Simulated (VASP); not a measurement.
# SnH2: band edges, masses and strain, part 2 of 3

Wanted: where the band edges of SnH2 lie, how heavy the carriers are and how strain moves the gap. The cell is generated by rule, not measured, and may not be a known phase.

VASP 6.6.1, plane waves and PAW; the level of theory is named at each step.

So far: Set-up; Relaxation of the atoms.

## Step 3: Bands on a dense mesh

Level of this step: LDA; plane waves and PAW (Sn_d, H); invented cell (VASP).

A dense even mesh and a path are solved together, since either alone can miss a band edge.

INCAR reads:

```
SYSTEM = SnH2
PREC = Accurate
ENCUT = 400
EDIFF = 1E-06
NELM = 100
ISMEAR = 0
SIGMA = 0.02
LREAL = .FALSE.
ALGO = Normal
GGA = CA
NBANDS = 21
LORBIT = 11
LWAVE = .FALSE.
LCHARG = .FALSE.
KPAR = 4
ISIF = 2
```

POSCAR reads:

```
SnH2
1.0
    3.3234005750      0.0000000000      0.0000000000
   -1.6617002870      2.8781493250      0.0000000000
    0.0000000000      0.0000000000      5.6135500000
Sn H
1 2
Direct
    0.0000000000      0.0000000000      0.0000000000
    0.3333333330      0.6666666670      0.1583595229
    0.6666666670      0.3333333330      0.8416404771
```

KPOINTS reads:

```
Automatic mesh
0
Gamma
14 14 8
0 0 0
```

KPOINTS_OPT reads:

```
Line mode
24
Line-mode
Reciprocal
  0.00000000   0.00000000   0.00000000 GAMMA
  0.50000000   0.00000000   0.00000000 M

  0.50000000   0.00000000   0.00000000 M
  0.33333333   0.33333333   0.00000000 K

  0.33333333   0.33333333   0.00000000 K
  0.00000000   0.00000000   0.00000000 GAMMA

  0.00000000   0.00000000   0.00000000 GAMMA
  0.00000000   0.00000000   0.50000000 A

  0.00000000   0.00000000   0.50000000 A
  0.50000000   0.00000000   0.50000000 L

  0.50000000   0.00000000   0.50000000 L
  0.33333333   0.33333333   0.50000000 H

  0.33333333   0.33333333   0.50000000 H
  0.00000000   0.00000000   0.50000000 A

  0.50000000   0.00000000   0.50000000 L
  0.50000000   0.00000000   0.00000000 M

  0.33333333   0.33333333   0.00000000 K
  0.33333333   0.33333333   0.50000000 H
```

Potentials, in the order of the species: Sn_d and H (LDA family, release 64).

Started as:

```console
> mpirun -np 4 vasp_std
```

Output:

```text
[... set-up lines as in an earlier step ...]
 entering main loop
       N       E                     dE             d eps       ncg     rms          rms(c)
DAV:   1     0.112050512705E+03    0.11205E+03   -0.61098E+03  7716   0.762E+02
DAV:   2     0.315609437481E+01   -0.10889E+03   -0.10164E+03  7488   0.285E+02
DAV:   3    -0.962511307607E+01   -0.12781E+02   -0.12689E+02  8423   0.709E+01
DAV:   4    -0.100126270302E+02   -0.38751E+00   -0.38738E+00  8342   0.136E+01
DAV:   5    -0.100226467781E+02   -0.10020E-01   -0.10019E-01  9085   0.212E+00    0.361E+00
DAV:   6    -0.970252450646E+01    0.32012E+00   -0.88883E-02 10208   0.277E+00    0.180E+00
DAV:   7    -0.961464642450E+01    0.87878E-01   -0.11660E-01  8470   0.200E+00    0.323E-01
DAV:   8    -0.961516148060E+01   -0.51506E-03   -0.19262E-02  8827   0.114E+00    0.108E-01
DAV:   9    -0.961515993394E+01    0.15467E-05   -0.76376E-04  9741   0.239E-01    0.483E-02
DAV:  10    -0.961521423454E+01   -0.54301E-04   -0.13205E-04  8413   0.933E-02    0.241E-02
DAV:  11    -0.961522989881E+01   -0.15664E-04   -0.15523E-05  7995   0.363E-02    0.842E-03
DAV:  12    -0.961522852195E+01    0.13769E-05   -0.23435E-06  8409   0.125E-02    0.296E-03
DAV:  13    -0.961522866812E+01   -0.14618E-06   -0.36996E-07  6656   0.368E-03
   1 F= -.96152287E+01 E0= -.96149621E+01  d E =-.533223E-03
 Start KPOINTS_OPT (optional k-point list driver)
k-point batch [1-168\216]
       N       E                     dE             ncg
DAV:   1    -0.138703265051E+05   -0.71362E+05     7675
DAV:   2    -0.318037973048E+05   -0.17933E+05     7485
DAV:   3    -0.338972469491E+05   -0.20934E+04     8372
DAV:   4    -0.339595964956E+05   -0.62350E+02     8338
DAV:   5    -0.339613198270E+05   -0.17233E+01     9160
DAV:   6    -0.339613644846E+05   -0.44658E-01     9136
DAV:   7    -0.339613658747E+05   -0.13901E-02     9712
DAV:   8    -0.339613658825E+05   -0.78243E-05     6647
DAV:   9    -0.339613658831E+05   -0.61729E-06     5287
k-point batch [169-216\216]
       N       E                     dE             ncg
DAV:   1     0.337443624496E+05   -0.31129E+05     2186
DAV:   2     0.286730533288E+05   -0.50713E+04     2153
DAV:   3     0.281191578188E+05   -0.55390E+03     2417
DAV:   4     0.281030374745E+05   -0.16120E+02     2377
DAV:   5     0.281026077423E+05   -0.42973E+00     2550
DAV:   6     0.281025925449E+05   -0.15197E-01     2778
DAV:   7     0.281025921230E+05   -0.42188E-03     2728
DAV:   8     0.281025921195E+05   -0.35132E-05     1846
DAV:   9     0.281025921193E+05   -0.19799E-06     1568
```

The job ended after 1.9 min (4 MPI ranks of AMD EPYC 7R43, shared host; peak memory 1.1 GiB; 7.4 min of CPU time).

Parts of OUTCAR (step 3):

```text
The static configuration has the point symmetry D_3d.

 Found    168 irreducible k-points:

   k-points           NKPTS =    168   k-points in BZ     NKDIM =    168   number of bands    NBANDS=     21

   NELECT =      16.0000    total number of electrons

 E-fermi :   3.0551

 k-point     1 :       0.0000    0.0000    0.0000
  band No.  band energies     occupation
    ...
      3     -18.8769      2.00000
      4     -18.7462      2.00000
      5     -18.7462      2.00000
      6      -8.9143      2.00000
      7      -2.4241      2.00000
      8       4.3963      0.00000
      9       7.5750      0.00000
     10       8.6856      0.00000
     11       9.2434      0.00000
     12       9.2434      0.00000
    ...

 k-point     2 :       0.0714   -0.0000    0.0000
  band No.  band energies     occupation
    ...
      3     -18.8697      2.00000
      4     -18.7514      2.00000
      5     -18.7472      2.00000
      6      -8.8216      2.00000
      7      -2.3398      2.00000
      8       4.4789      0.00000
      9       7.0859      0.00000
     10       7.5157      0.00000
     11       8.8711      0.00000
     12      10.0050      0.00000
    ...

  Total        1.8005339      1.8005339     -0.4482579      0.0000000      0.0000000     -0.0000000
  in kB       53.7252295     53.7252295    -13.3753421      0.0000000      0.0000000     -0.0000000
  external PRESSURE =      31.3583723 kB  Pullay stress =       0.0000000 kB

 POSITION                                       TOTAL-FORCE (eV/Angst)
 -----------------------------------------------------------------------------------
      0.00000      0.00000      0.00000        -0.000000      0.000000      0.000000
     -0.00000      1.91877      0.88896         0.000000     -0.000000      0.019859
      1.66170      0.95938      4.72459        -0.000000      0.000000     -0.019859
 -----------------------------------------------------------------------------------
    total drift:                               -0.000000     -0.000000     -0.000000

  FREE ENERGIE OF THE ION-ELECTRON SYSTEM (eV)
  ---------------------------------------------------
  free  energy   TOTEN  =        -9.6152286681 eV

  energy  without entropy=       -9.6146954454  energy(sigma->0) =       -9.61496206

 total charge
# of ion       s       p       d       tot
------------------------------------------
    1        1.323   0.945  10.033  12.301
    2        0.471   0.012   0.000   0.483
    3        0.471   0.012   0.000   0.483
--------------------------------------------------
tot          2.265   0.969  10.033  13.266

[... 5 parts as in an earlier step ...]

[... 7 further parts left out ...]
```

Numbers from this step:

| Property | Result |
| --- | --- |
| electronic steps | 13 |
| bands | 21 |
| irreducible k points | 168 |
| free energy (TOTEN) | -9.615 eV |
| energy at zero smearing | -9.615 eV |
| Fermi energy | 3.055 eV |
| pressure | 3.136 GPa |

Electronic bands along the path, in eV, zero at the Fermi level; # counts the bands kept:

| point | #1 | #2 | #3 | #4 | #5 | #6 | #7 |
| --- | --- | --- | --- | --- | --- | --- | --- |
| Γ | -11.97 | -5.48 | 1.34 | 4.52 | 5.63 | 6.19 | 6.19 |
| 0.48 of the way | -10.92 | -4.67 | -0.43 | 2.27 | 3.00 | 3.95 | 7.17 |
| M | -7.40 | -7.33 | -1.35 | 0.09 | 2.52 | 5.43 | 5.78 |
| 0.48 of the way | -7.02 | -7.00 | -2.77 | 0.47 | 1.93 | 4.91 | 6.29 |
| K | -5.86 | -5.86 | -5.83 | 1.40 | 2.45 | 2.45 | 7.24 |
| 0.48 of the way | -10.30 | -4.33 | -1.39 | 0.47 | 2.90 | 5.45 | 5.51 |
| Γ | -11.97 | -5.48 | 1.34 | 4.52 | 5.63 | 6.19 | 6.19 |
| 0.48 of the way | -11.95 | -5.65 | 2.01 | 4.53 | 5.70 | 6.20 | 6.20 |
| A | -11.93 | -5.82 | 3.01 | 4.55 | 6.22 | 6.22 | 6.26 |
| 0.52 of the way | -10.68 | -4.84 | -1.00 | 2.26 | 3.77 | 5.33 | 6.33 |
| L | -7.37 | -7.29 | -1.55 | -0.39 | 2.55 | 4.90 | 6.44 |
| 0.48 of the way | -6.99 | -6.96 | -2.81 | -0.02 | 1.54 | 4.63 | 7.52 |
| H | -5.83 | -5.83 | -5.79 | 0.90 | 1.97 | 1.97 | 9.83 |
| 0.48 of the way | -10.26 | -4.57 | -1.35 | 0.18 | 4.76 | 5.10 | 6.11 |
| A | -11.93 | -5.82 | 3.01 | 4.55 | 6.22 | 6.22 | 6.26 |
| jump to L | -7.37 | -7.29 | -1.55 | -0.39 | 2.55 | 4.90 | 6.44 |
| 0.48 of the way | -7.38 | -7.31 | -1.46 | -0.18 | 2.54 | 5.00 | 6.42 |
| M | -7.40 | -7.33 | -1.35 | 0.09 | 2.52 | 5.43 | 5.78 |
| jump to K | -5.86 | -5.86 | -5.83 | 1.40 | 2.45 | 2.45 | 7.24 |
| 0.52 of the way | -5.84 | -5.84 | -5.81 | 1.11 | 2.17 | 2.17 | 8.25 |
| H | -5.83 | -5.83 | -5.79 | 0.90 | 1.97 | 1.97 | 9.83 |

Of the projections kept (Sn, H), the largest for each band there; the rest of the weight can lie on other orbitals:

| point | #1 | #2 | #3 | #4 | #5 | #6 | #7 |
| --- | --- | --- | --- | --- | --- | --- | --- |
| Γ | Sn 0.81 | H 0.52 | Sn 0.87 | H 0.64 | H 0.58 | Sn 0.98 | Sn 0.98 |
| M | Sn 0.59 | Sn 0.88 | H 0.56 | Sn 0.91 | Sn 0.96 | Sn 0.74 | Sn 0.92 |
| K | Sn 0.55 | Sn 0.55 | Sn 0.99 | Sn 0.98 | Sn 0.61 | Sn 0.61 | Sn 0.81 |
| Γ | Sn 0.81 | H 0.52 | Sn 0.87 | H 0.64 | H 0.58 | Sn 0.98 | Sn 0.98 |
| A | Sn 0.81 | H 0.51 | H 0.98 | Sn 0.53 | Sn 0.98 | Sn 0.98 | Sn 0.81 |
| L | Sn 0.59 | Sn 0.88 | H 0.56 | Sn 0.92 | Sn 0.96 | Sn 0.82 | Sn 0.54 |

The electronic bands as a text plot (rows in eV, shown from -8.0 to 6.8 only):

```
    6.5 |*    *   *** *    *  *  ***   ******      * *******
    5.9 |**    ****       *************             *  **   *
    5.3 |*      ***    * *    *     ****** **       ****  ***
    4.7 |* *       *    *     ****** *    *        *    **
    4.0 | ***  *        *    *        *      *    *    *
    3.4 | * ***     *  ***          *  *          *
    2.8 |    ****    **   * *     ***** ***   *  *     ******
    2.2 |  ***   *****     **    *     *   *   **     *      ****
    1.6 |***  *      *      *****    *  *   ***      *       *
    1.0 |      *    * *   **                   *     *        ***
    0.3 |   *   ****   * *            *  *   ** *   *       *
   -0.3 |               *                 ***    ***     ***
   -0.9 |                 *                         *
   -1.5 |    *  **                     *  **             ****
   -2.1 |     **  *      *              **  *      *
   -2.8 |          *
   -3.4 |               *                    *    *
   -4.0 |           *  * *                       *
   -4.6 |   ***        ** **           **     *  ****
   -5.2 |***          *     ****     **         *    **
   -5.8 |      *     *          *****    *     *       **    ****
   -6.5 |           *                         *
   -7.1 |       ****  *                   ****  *        ****
   -7.7 |       *                         *                **
         Γ      M    K        Γ   A       L    H       A|L M|K  H
```

At 3.1 GPa the cell is away from the equilibrium volume of this level: left free, it would expand.

## Step 4: Bands with spin-orbit coupling

This step: LDA, spin-orbit coupling; plane waves and PAW (Sn_d, H); invented cell (VASP 6.6.1).

Spin-orbit coupling can split and shift the band edges, more so for heavy elements, so the bands are solved again with spinors.

Edit INCAR of step 3 so:

```diff
@@ -10,3 +10,8 @@
 GGA = CA
-NBANDS = 21
+LNONCOLLINEAR = .TRUE.
+MAGMOM = 0 0 0 0 0 0 0 0 0
+NBANDS = 28
+GGA_COMPAT = .FALSE.
+LASPH = .TRUE.
+LSORBIT = .TRUE.
 LORBIT = 11
```

POSCAR is that of step 3.

KPOINTS reads:

```
Automatic mesh
0
Gamma
10 10 6
0 0 0
```

Edit KPOINTS_OPT of step 3 so:

```diff
@@ -1,3 +1,3 @@
 Line mode
-24
+16
 Line-mode
```

Started as:

```console
> mpirun -np 4 vasp_ncl
```

Output:

```text
[... set-up lines as in an earlier step ...]
 entering main loop
       N       E                     dE             d eps       ncg     rms          rms(c)
DAV:   1     0.122961521897E+03    0.12296E+03   -0.66361E+03  4188   0.119E+03
DAV:   2     0.705944111913E+01   -0.11590E+03   -0.11071E+03  4140   0.359E+02
DAV:   3    -0.942923176017E+01   -0.16489E+02   -0.16270E+02  4872   0.125E+02
DAV:   4    -0.100604621517E+02   -0.63123E+00   -0.63006E+00  4624   0.276E+01
DAV:   5    -0.100819899941E+02   -0.21528E-01   -0.21526E-01  5604   0.469E+00    0.360E+00
DAV:   6    -0.977410849699E+01    0.30788E+00   -0.14438E-01  5252   0.433E+00    0.184E+00
DAV:   7    -0.968517308383E+01    0.88935E-01   -0.19218E-01  4460   0.308E+00    0.654E-01
DAV:   8    -0.968549874201E+01   -0.32566E-03   -0.16604E-02  4396   0.127E+00    0.263E-01
DAV:   9    -0.968499796747E+01    0.50077E-03   -0.41548E-03  5308   0.911E-01    0.741E-02
DAV:  10    -0.968491085418E+01    0.87113E-04   -0.58227E-04  4944   0.356E-01    0.264E-02
DAV:  11    -0.968495503046E+01   -0.44176E-04   -0.96012E-05  4932   0.110E-01    0.166E-02
DAV:  12    -0.968496390154E+01   -0.88711E-05   -0.78048E-06  4472   0.280E-02    0.994E-03
DAV:  13    -0.968496641520E+01   -0.25137E-05   -0.26893E-06  3924   0.193E-02    0.313E-03
DAV:  14    -0.968496626524E+01    0.14996E-06   -0.40690E-07  2968   0.102E-02
   1 F= -.96849663E+01 E0= -.96845350E+01  d E =-.862567E-03  mag=     0.0000     0.0000    -0.0000
 Start KPOINTS_OPT (optional k-point list driver)
k-point batch [1-72\144]
       N       E                     dE             ncg
DAV:   1    -0.507424813495E+04   -0.23277E+05     4148
DAV:   2    -0.133473230352E+05   -0.82731E+04     4252
DAV:   3    -0.144942834481E+05   -0.11470E+04     5096
DAV:   4    -0.145389593385E+05   -0.44676E+02     4480
DAV:   5    -0.145404707111E+05   -0.15114E+01     5696
DAV:   6    -0.145404888976E+05   -0.18187E-01     4820
DAV:   7    -0.145404896560E+05   -0.75836E-03     5832
DAV:   8    -0.145404896656E+05   -0.96279E-05     3916
DAV:   9    -0.145404896661E+05   -0.46825E-06     2608
k-point batch [73-144\144]
       N       E                     dE             ncg
DAV:   1    -0.507805515018E+04   -0.39812E+05     4184
DAV:   2    -0.134116020611E+05   -0.83335E+04     4156
DAV:   3    -0.145681710284E+05   -0.11566E+04     4636
DAV:   4    -0.146139974934E+05   -0.45826E+02     4852
DAV:   5    -0.146156043320E+05   -0.16068E+01     5724
DAV:   6    -0.146156245504E+05   -0.20218E-01     5048
DAV:   7    -0.146156251437E+05   -0.59328E-03     5856
DAV:   8    -0.146156251526E+05   -0.88539E-05     4144
DAV:   9    -0.146156251531E+05   -0.47765E-06     2860
```

It took 3 min on 4 MPI ranks; peak memory 1.3 GiB; 12 min of CPU time.

Parts of OUTCAR (step 4):

```text
The static configuration has the point symmetry D_3d.

 Found     72 irreducible k-points:

   k-points           NKPTS =     72   k-points in BZ     NKDIM =     72   number of bands    NBANDS=     28

   NELECT =      16.0000    total number of electrons

 E-fermi :   2.9993

 k-point     1 :       0.0000    0.0000    0.0000
  band No.  band energies     occupation
    ...
     10     -18.3567      1.00000
     11      -8.9154      1.00000
     12      -8.9154      1.00000
     13      -2.4342      1.00000
     14      -2.4342      1.00000
     15       4.3929      0.00000
     16       4.3929      0.00000
     17       7.5383      0.00000
     18       7.5383      0.00000
     19       8.6802      0.00000
    ...

 k-point     2 :       0.1000    0.0000    0.0000
  band No.  band energies     occupation
    ...
     10     -18.3609      1.00000
     11      -8.7335      1.00000
     12      -8.7335      1.00000
     13      -2.2697      1.00000
     14      -2.2697      1.00000
     15       4.5523      0.00000
     16       4.5523      0.00000
     17       6.3405      0.00000
     18       6.3405      0.00000
     19       7.2613      0.00000
    ...

  Total        1.7121270      1.7121270     -0.4972472      0.0000000     -0.0000000      0.0000000
  in kB       51.0872999     51.0872999    -14.8371107      0.0000000     -0.0000000      0.0000000
  external PRESSURE =      29.1124964 kB  Pullay stress =       0.0000000 kB

 POSITION                                       TOTAL-FORCE (eV/Angst)
 -----------------------------------------------------------------------------------
      0.00000      0.00000      0.00000         0.000000      0.000000     -0.000000
     -0.00000      1.91877      0.88896        -0.000000      0.000000      0.002591
      1.66170      0.95938      4.72459         0.000000      0.000000     -0.002591
 -----------------------------------------------------------------------------------
    total drift:                               -0.000000      0.000000     -0.000000

  FREE ENERGIE OF THE ION-ELECTRON SYSTEM (eV)
  ---------------------------------------------------
  free  energy   TOTEN  =        -9.6849662652 eV

  energy  without entropy=       -9.6841036984  energy(sigma->0) =       -9.68453498

 Spin-Orbit-Coupling matrix elements
 Ion:    1  E_soc:     -0.1018028
 Ion:    2  E_soc:      0.0000002
 Ion:    3  E_soc:      0.0000002

 total charge
# of ion       s       p       d       tot
------------------------------------------
    1        1.320   0.946  10.034  12.300
    2        0.470   0.012   0.000   0.482
    3        0.470   0.012   0.000   0.482
--------------------------------------------------
tot          2.260   0.970  10.034  13.264

 magnetization (x)
# of ion       s       p       d       tot
------------------------------------------
    1        0.000  -0.000   0.000  -0.000
    2        0.000   0.000   0.000   0.000
    3        0.000   0.000   0.000   0.000
--------------------------------------------------
tot          0.000   0.000   0.000   0.000

 magnetization (y)
# of ion       s       p       d       tot
------------------------------------------
    1        0.000   0.000   0.000   0.000
    2        0.000   0.000   0.000   0.000
    3        0.000   0.000   0.000   0.000
--------------------------------------------------
tot          0.000   0.000   0.000   0.000

 magnetization (z)
# of ion       s       p       d       tot
------------------------------------------
    1        0.000   0.000   0.000   0.000
    2        0.000   0.000   0.000   0.000
    3        0.000   0.000   0.000   0.000
--------------------------------------------------
tot          0.000   0.000   0.000   0.000

[... 7 parts as in an earlier step ...]

[... 5 further parts left out ...]
```

LASPH is switched on together with spin-orbit coupling, so the change from the scalar run holds both.

Numbers from this step:

```yaml
electronic_steps: 14
bands: 28
irreducible_k_points: 72
free_energy_toten: -9.685 eV
energy_at_zero_smearing: -9.685 eV
fermi_energy: 2.999 eV
pressure: 2.911 GPa
```

The spin moment in the PAW sphere vanishes on all atoms.

On-site spin-orbit energy by atom:

| atom | on-site spin-orbit energy (eV) |
| --- | --- |
| Sn1 | -0.102 |
| H2 | 0.000 |
| H3 | 0.000 |

Electronic bands along the path, in eV, zero at the Fermi level; # counts the bands kept:

| point | #5 | #6 | #7 | #8 | #9 | #10 | #11 | #12 |
| --- | --- | --- | --- | --- | --- | --- | --- | --- |
| Γ | 1.39 | 1.39 | 4.54 | 4.54 | 5.68 | 5.68 | 5.90 | 5.90 |
| 0.47 of the way | -0.25 | -0.25 | 2.29 | 2.29 | 3.09 | 3.09 | 4.06 | 4.06 |
| M | -1.30 | -1.30 | 0.12 | 0.12 | 2.57 | 2.57 | 5.48 | 5.48 |
| 0.47 of the way | -2.66 | -2.66 | 0.48 | 0.48 | 1.99 | 1.99 | 5.01 | 5.01 |
| K | -5.73 | -5.73 | 1.42 | 1.42 | 2.46 | 2.46 | 2.56 | 2.56 |
| 0.47 of the way | -1.49 | -1.49 | 0.44 | 0.44 | 3.01 | 3.01 | 5.35 | 5.35 |
| Γ | 1.39 | 1.39 | 4.54 | 4.54 | 5.68 | 5.68 | 5.90 | 5.90 |
| 0.47 of the way | 2.03 | 2.03 | 4.56 | 4.56 | 5.70 | 5.70 | 5.95 | 5.95 |
| A | 3.06 | 3.06 | 4.61 | 4.61 | 5.75 | 5.75 | 6.47 | 6.47 |
| 0.47 of the way | -0.31 | -0.31 | 2.55 | 2.55 | 4.07 | 4.07 | 5.38 | 5.38 |
| L | -1.49 | -1.49 | -0.35 | -0.35 | 2.60 | 2.60 | 4.95 | 4.95 |
| 0.47 of the way | -2.70 | -2.70 | 0.00 | 0.00 | 1.61 | 1.61 | 4.75 | 4.75 |
| H | -5.71 | -5.71 | 0.93 | 0.93 | 1.98 | 1.98 | 2.08 | 2.08 |
| 0.47 of the way | -1.45 | -1.45 | 0.15 | 0.15 | 4.70 | 4.70 | 5.11 | 5.11 |
| A | 3.06 | 3.06 | 4.61 | 4.61 | 5.75 | 5.75 | 6.47 | 6.47 |
| jump to L | -1.49 | -1.49 | -0.35 | -0.35 | 2.60 | 2.60 | 4.95 | 4.95 |
| 0.53 of the way | -1.39 | -1.39 | -0.10 | -0.10 | 2.58 | 2.58 | 5.08 | 5.08 |
| M | -1.30 | -1.30 | 0.12 | 0.12 | 2.57 | 2.57 | 5.48 | 5.48 |
| jump to K | -5.73 | -5.73 | 1.42 | 1.42 | 2.46 | 2.46 | 2.56 | 2.56 |
| 0.53 of the way | -5.72 | -5.72 | 1.13 | 1.13 | 2.17 | 2.17 | 2.28 | 2.28 |
| H | -5.71 | -5.71 | 0.93 | 0.93 | 1.98 | 1.98 | 2.08 | 2.08 |

Of the projections kept (Sn, H), the largest for each band there; the rest of the weight can lie on other orbitals:

| point | #5 | #6 | #7 | #8 | #9 | #10 | #11 | #12 |
| --- | --- | --- | --- | --- | --- | --- | --- | --- |
| Γ | Sn 0.87 | Sn 0.87 | H 0.61 | H 0.61 | H 0.58 | H 0.58 | Sn 0.98 | Sn 0.98 |
| M | H 0.56 | H 0.56 | Sn 0.91 | Sn 0.91 | Sn 0.96 | Sn 0.96 | Sn 0.74 | Sn 0.74 |
| K | Sn 0.54 | Sn 0.54 | Sn 0.97 | Sn 0.97 | Sn 0.62 | Sn 0.62 | Sn 0.62 | Sn 0.62 |
| Γ | Sn 0.87 | Sn 0.87 | H 0.61 | H 0.61 | H 0.58 | H 0.58 | Sn 0.98 | Sn 0.98 |
| A | H 0.98 | H 0.98 | Sn 0.53 | Sn 0.53 | Sn 0.96 | Sn 0.96 | Sn 0.88 | Sn 0.88 |
| L | H 0.56 | H 0.56 | Sn 0.92 | Sn 0.92 | Sn 0.96 | Sn 0.96 | Sn 0.82 | Sn 0.82 |

[end of part 2 of 3]

[Lines on the potential files, build, host, timing and source positions are cut from VASP's logs without a mark.]

[Logs are printed without paths, hosts, clocks, repeated set-up lines and the standing remarks that a program may print on its own settings, such as how far it seeks lower states.]

[Hosts, paths, dates, database ids (printed as entryN), source tags and the programs' standing remarks are cut or masked in the printed files.]

[In band tables of VASP the shares of atoms and orbitals are scaled to a sum of 1 inside the atoms' spheres.]
